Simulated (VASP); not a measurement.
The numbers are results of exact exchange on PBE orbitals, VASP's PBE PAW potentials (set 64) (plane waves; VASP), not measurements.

VASP ran on this input.

KPOINTS:
```
Automatic mesh
0
Gamma
6 6 6
0 0 0
```

### INCAR
```
SYSTEM  =  C
PREC  =  Normal; ENCUT  =  500; LREAL  =  .False.
LASPH  =  .True.; ISYM  =  3
EDIFF  =  1E-8; NELM  =  1; ALGO  =  Eigenval
ISMEAR  =  0; SIGMA  =  0.01
GGA  =  PE; AGGAC  =  0.0; ALDAC  =  0.0
LHFCALC  =  .True.; AEXX  =  1.0; PRECFOCK  =  Normal
LWAVE  =  .False.; LCHARG  =  .False.
```

### POSCAR
```
C
1
    0.0000000000     1.8298450000     1.8298450000
    1.8298450000     0.0000000000     1.8298450000
    1.8298450000     1.8298450000     0.0000000000
C
2
Direct
  0.0000000000   0.0000000000   0.0000000000
  0.2500000000   0.2500000000   0.2500000000
```

POTCAR, in this order: C_GW_new (PBE.64 set). Program: vasp_std. Read from the step before: WAVECAR.

What VASP printed:

OUTCAR:
```
 ion  position               nearest neighbor table
   1  0.000  0.000  0.000-   2 1.58   2 1.58   2 1.58   2 1.58
   2  0.250  0.250  0.250-   1 1.58   1 1.58   1 1.58   1 1.58
  LATTYP: Found a face centered cubic cell.
 ALAT       =     3.6596900000
 Subroutine PRICEL returns:
 Original cell was already a primitive cell.
 Subroutine GETGRP returns: Found 48 space group operations
The static configuration has the point symmetry T_d .
 The point group associated with its full space group is O_h .
The dynamic configuration has the point symmetry T_d .
 Subroutine INISYM returns: Found 48 space group operations
 Subroutine IBZKPT returns following result:
 Found     16 irreducible k-points:

 Following reciprocal coordinates:
            Coordinates               Weight
  0.000000  0.000000  0.000000      1.000000
  0.166667  0.000000  0.000000      8.000000
  0.333333  0.000000  0.000000      8.000000
  0.500000  0.000000  0.000000      4.000000
  0.166667  0.166667  0.000000      6.000000
  0.333333  0.166667  0.000000     24.000000
  0.500000  0.166667  0.000000     24.000000
 -0.333333  0.166667  0.000000     24.000000
...
```

OSZICAR:
```
       N       E                     dE             d eps       ncg     rms          rms(c)
EIG:   1    -0.301066199880E+02   -0.30107E+02    0.00000E+00     0   0.000E+00
   1 F= -.30106620E+02 E0= -.30106620E+02  d E =-.308673-105
```

OUTCAR:
```
------------------------ aborting loop because EDIFF is reached ----------------------------------------
  volume of cell :       12.25
      direct lattice vectors                 reciprocal lattice vectors
     0.000000000  1.829845000  1.829845000    -0.273247188  0.273247188  0.273247188
     1.829845000  0.000000000  1.829845000     0.273247188 -0.273247188  0.273247188
     1.829845000  1.829845000  0.000000000     0.273247188  0.273247188 -0.273247188
 POSITION                                       TOTAL-FORCE (eV/Angst)
 -----------------------------------------------------------------------------------
      0.00000      0.00000      0.00000         0.000000      0.000000      0.000000
      0.91492      0.91492      0.91492        -0.000000     -0.000000     -0.000000
 -----------------------------------------------------------------------------------
    total drift:                               -0.000001      0.000001     -0.000000
  FREE ENERGIE OF THE ION-ELECTRON SYSTEM (eV)
  ---------------------------------------------------
  free  energy   TOTEN  =       -30.1066199880 eV

  energy  without entropy=      -30.1066199880  energy(sigma->0) =      -30.10661999

  exchange ACFDT corr.  =         0.00000000  see jH, gK, PRB 81, 115126
```
(Selected blocks of OUTCAR.)

**OUTCAR**
```
 val. band max:        9.0552150306   @ k =   0.0000   0.0000   0.0000

 cond. band min:      20.8462268018   @ k =   0.3333   0.3333   0.0000


 Fermi energy:        11.5357759389

 k-point     1 :       0.0000    0.0000    0.0000
  band No.  band energies     occupation
      1     -19.4851      2.00000
      2       9.0549      2.00000
      3       9.0552      2.00000
      4       9.0552      2.00000
      5      22.9096      0.00000
      6      22.9099      0.00000
      7      22.9099      0.00000
      8      31.2551      0.00000

 k-point     2 :       0.1667    0.0000    0.0000
  band No.  band energies     occupation
      1     -18.5193      2.00000
      2       4.1983      2.00000
      3       7.8194      2.00000
      4       7.8197      2.00000
      5      24.5757      0.00000
      6      24.5759      0.00000
      7      24.7168      0.00000
      8      32.4236      0.00000

 k-point     3 :       0.3333    0.0000    0.0000
  band No.  band energies     occupation
      1     -15.6994      2.00000
      2      -3.3936      2.00000
      3       6.0521      2.00000
      4       6.0524      2.00000
      5      25.7052      0.00000
      6      26.3361      0.00000
      7      26.3364      0.00000
      8      34.6480      0.00000

 k-point     4 :       0.5000    0.0000    0.0000
  band No.  band energies     occupation
      1     -12.5146      2.00000
      2      -8.3346      2.00000
      3       5.3793      2.00000
      4       5.3795      2.00000
      5      25.8748      0.00000
      6      26.5445      0.00000
      7      26.5448      0.00000
      8      35.2128      0.00000

 k-point     5 :       0.1667    0.1667    0.0000
  band No.  band energies     occupation
      1     -18.1968      2.00000
      2       5.9271      2.00000
      3       5.9273      2.00000
      4       5.7932      2.00000
      5      21.9451      0.00000
      6      27.1332      0.00000
      7      27.1334      0.00000
...
```

This step gives the energy with exact exchange on fixed PBE orbitals; it holds no correlation energy.

The compound is C in the diamond structure. This cell is one point of a volume scan, at 1.08 of the reference volume. The k-mesh is coarse (spacing up to 0.50 per Å, 2π included), so the numbers may not be converged in it.
